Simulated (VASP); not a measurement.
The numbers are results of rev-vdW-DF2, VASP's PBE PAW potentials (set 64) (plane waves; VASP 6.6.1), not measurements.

The input files of a VASP run:

File POSCAR:
```
Mg2Sn
1.0
  0.0000000000   3.3842891015   3.3842891015
  3.3842891015   0.0000000000   3.3842891015
  3.3842891015   3.3842891015   0.0000000000
Mg Sn
2 1
Cartesian
  1.6921445507   1.6921445507   1.6921445507
  5.0764336522   5.0764336522   5.0764336522
  3.3842891015   6.7685782030   3.3842891015
```

INCAR:
```
SYSTEM = Mg2Sn
PREC = Accurate
ENCUT = 520
EDIFF = 1E-7
NELM = 100
ALGO = Normal
LREAL = .FALSE.
LASPH = .TRUE.
ISMEAR = -5
GGA = MK
PARAM1 = 0.1234568
PARAM2 = 0.7114
ZAB_VDW = -1.8867
LUSE_VDW = .TRUE.
AGGAC = 0.0
LMAXMIX = 4
LWAVE = .FALSE.
LCHARG = .TRUE.
LORBIT = 11
NEDOS = 601
ISIF = 2
LEFG = .TRUE.
```

KPOINTS:
```
Automatic mesh
0
Gamma
9 9 9
0 0 0
```

POTCAR, in this order: Mg Sn_d (PBE.64 set). Program: vasp_std.

Output of the run:

OUTCAR:
```
 ion  position               nearest neighbor table
   1  0.250  0.250  0.250-   3 2.93   3 2.93   3 2.93   3 2.93   2 3.38   2 3.38   2 3.38   2 3.38
                             2 3.38   2 3.38
   2  0.750  0.750  0.750-   3 2.93   3 2.93   3 2.93   3 2.93   1 3.38   1 3.38   1 3.38   1 3.38
                             1 3.38   1 3.38
   3  0.000  0.000  0.000-   2 2.93   2 2.93   2 2.93   1 2.93   1 2.93   1 2.93   2 2.93   1 2.93
  LATTYP: Found a face centered cubic cell.
 ALAT       =     6.7685782030
 Subroutine PRICEL returns:
 Original cell was already a primitive cell.
 Subroutine GETGRP returns: Found 48 space group operations
The static configuration has the point symmetry O_h .
The dynamic configuration has the point symmetry O_h .
 Subroutine INISYM returns: Found 48 space group operations
 Subroutine IBZKPT returns following result:
 Found     35 irreducible k-points:

 Following reciprocal coordinates:
            Coordinates               Weight
  0.000000  0.000000  0.000000      1.000000
  0.111111  0.000000  0.000000      8.000000
  0.222222  0.000000  0.000000      8.000000
  0.333333  0.000000  0.000000      8.000000
  0.444444  0.000000  0.000000      8.000000
  0.111111  0.111111  0.000000      6.000000
  0.222222  0.111111  0.000000     24.000000
  0.333333  0.111111  0.000000     24.000000
  0.444444  0.111111  0.000000     24.000000
 -0.444444  0.111111  0.000000     24.000000
 -0.333333  0.111111  0.000000     24.000000
 -0.222222  0.111111  0.000000     24.000000
 -0.111111  0.111111  0.000000     12.000000
  0.222222  0.222222  0.000000      6.000000
  0.333333  0.222222  0.000000     24.000000
  0.444444  0.222222  0.000000     24.000000
 -0.444444  0.222222  0.000000     24.000000
 -0.333333  0.222222  0.000000     24.000000
 -0.222222  0.222222  0.000000     12.000000
  0.333333  0.333333  0.000000      6.000000
  0.444444  0.333333  0.000000     24.000000
 -0.444444  0.333333  0.000000     24.000000
 -0.333333  0.333333  0.000000     12.000000
  0.444444  0.444444  0.000000      6.000000
 -0.444444  0.444444  0.000000     12.000000
  0.333333  0.222222  0.111111     24.000000
  0.444444  0.222222  0.111111     48.000000
 -0.444444  0.222222  0.111111     48.000000
  0.444444  0.333333  0.111111     24.000000
 -0.444444  0.333333  0.111111     48.000000
 -0.333333  0.333333  0.111111     48.000000
 -0.222222  0.333333  0.111111     24.000000
 -0.444444  0.444444  0.111111     24.000000
 -0.333333  0.444444  0.111111     24.000000
 -0.333333  0.444444  0.222222     24.000000
   k-points           NKPTS =     35   k-points in BZ     NKDIM =     35   number of bands    NBANDS=     13
   number of dos      NEDOS =    601   number of ions     NIONS =      3
   total plane-waves  NPLWV =  46656
   dimension x,y,z NGX =    36 NGY =   36 NGZ =   36
   dimension x,y,z NGXF=    72 NGYF=   72 NGZF=   72
   ions per type =               2   1
   PREC   = accura    normal or accurate (medium, high low for compatibility)
   ISTART =      0    job   : 0-new  1-cont  2-samecut
   ICHARG =      2    charge: 1-file 2-atom 10-const
   ISPIN  =      1    spin polarized calculation?
   LNONCOLLINEAR =      F non collinear calculations
   LSORBIT =      F    spin-orbit coupling
   INIWAV =      1    electr: 0-lowe 1-rand  2-diag
   ENCUT  =  520.0 eV  38.22 Ry    6.18 a.u.   8.90  8.90  8.90*2*pi/ulx,y,z
   NELM   =    100;   NELMIN=  2; NELMDL= -5     # of ELM steps
   EDIFF  = 0.1E-06   stopping-criterion for ELM
   LREAL  =      F    real-space projection
   NLSPLINE    = F    spline interpolate recip. space projectors
   LMAXMIX     =    4 max onsite mixed and CHGCAR
   VOSKOWN=      0    Vosko Wilk Nusair interpolation
   EDIFFG = 0.1E-05   stopping-criterion for IOM
...
```

OSZICAR:
```
       N       E                     dE             d eps       ncg     rms          rms(c)
DAV:   1     0.920891455246E+02    0.92089E+02   -0.84495E+03   915   0.140E+03
DAV:   2     0.394520310193E+01   -0.88144E+02   -0.86605E+02   935   0.309E+02
DAV:   3    -0.233078298836E+01   -0.62760E+01   -0.62354E+01  1173   0.817E+01
DAV:   4    -0.249051617514E+01   -0.15973E+00   -0.15970E+00  1072   0.139E+01
DAV:   5    -0.249671823035E+01   -0.62021E-02   -0.62020E-02  1251   0.260E+00    0.323E+00
DAV:   6    -0.223447785985E+01    0.26224E+00   -0.32373E-01  1080   0.260E+00    0.179E+00
DAV:   7    -0.217168603356E+01    0.62792E-01   -0.24701E-01  1095   0.328E+00    0.470E-01
DAV:   8    -0.217374691511E+01   -0.20609E-02   -0.14650E-02  1090   0.169E+00    0.177E-01
DAV:   9    -0.217399997968E+01   -0.25306E-03   -0.89557E-04  1133   0.447E-01    0.265E-02
DAV:  10    -0.217398881545E+01    0.11164E-04   -0.53787E-05  1066   0.559E-02    0.934E-03
DAV:  11    -0.217399168679E+01   -0.28713E-05   -0.91794E-06  1050   0.288E-02    0.316E-03
DAV:  12    -0.217399300231E+01   -0.13155E-05   -0.90846E-07  1138   0.152E-02    0.875E-04
DAV:  13    -0.217399248158E+01    0.52073E-06   -0.17307E-07   782   0.658E-03    0.285E-04
DAV:  14    -0.217399251917E+01   -0.37590E-07   -0.80323E-09   565   0.885E-04
   1 F= -.21739925E+01 E0= -.21739925E+01  d E =0.000000E+00
```

OUTCAR:
```
------------------------ aborting loop because EDIFF is reached ----------------------------------------
  FORCE on cell =-STRESS in cart. coord.  units (eV):
  Direction    XX          YY          ZZ          XY          YZ          ZX
  --------------------------------------------------------------------------------------
  Total       -0.0321615     -0.0321615     -0.0321615     -0.0000000     -0.0000000      0.0000000
  in kB       -0.6646839     -0.6646839     -0.6646839     -0.0000000     -0.0000000      0.0000000
  external PRESSURE =      -0.6646839 kB  Pullay stress =       0.0000000 kB
  volume of cell :       77.52
      direct lattice vectors                 reciprocal lattice vectors
     0.000000000  3.384289101  3.384289101    -0.147741515  0.147741515  0.147741515
     3.384289101  0.000000000  3.384289101     0.147741515 -0.147741515  0.147741515
     3.384289101  3.384289101  0.000000000     0.147741515  0.147741515 -0.147741515
  FREE ENERGIE OF THE ION-ELECTRON SYSTEM (eV)
  ---------------------------------------------------
  free  energy   TOTEN  =        -2.1739925192 eV

  energy  without entropy=       -2.1739925192  energy(sigma->0) =       -2.17399252

 total charge

# of ion       s       p       d       tot
------------------------------------------
    1        0.183   0.126   0.018   0.327
    2        0.183   0.126   0.018   0.327
    3        1.128   1.441   9.923  12.492
--------------------------------------------------
tot          1.494   1.693   9.960  13.147

 Electric field gradients after diagonalization (V/A^2)
 (convention: |V_zz| > |V_xx| > |V_yy|)
----------------------------------------------------------------------
 ion       V_xx      V_yy      V_zz     asymmetry (V_yy - V_xx)/ V_zz
----------------------------------------------------------------------
   1      -0.000    -0.000     0.000       0.000
   2      -0.000    -0.000     0.000       0.000
   3      -0.002    -0.002     0.004       0.000
```
(Selected blocks of OUTCAR.)

For a metal the tetrahedron method with Blöchl corrections gives inexact stress and forces.

The compound is Mg2Sn in the antifluorite structure. It was relaxed first.
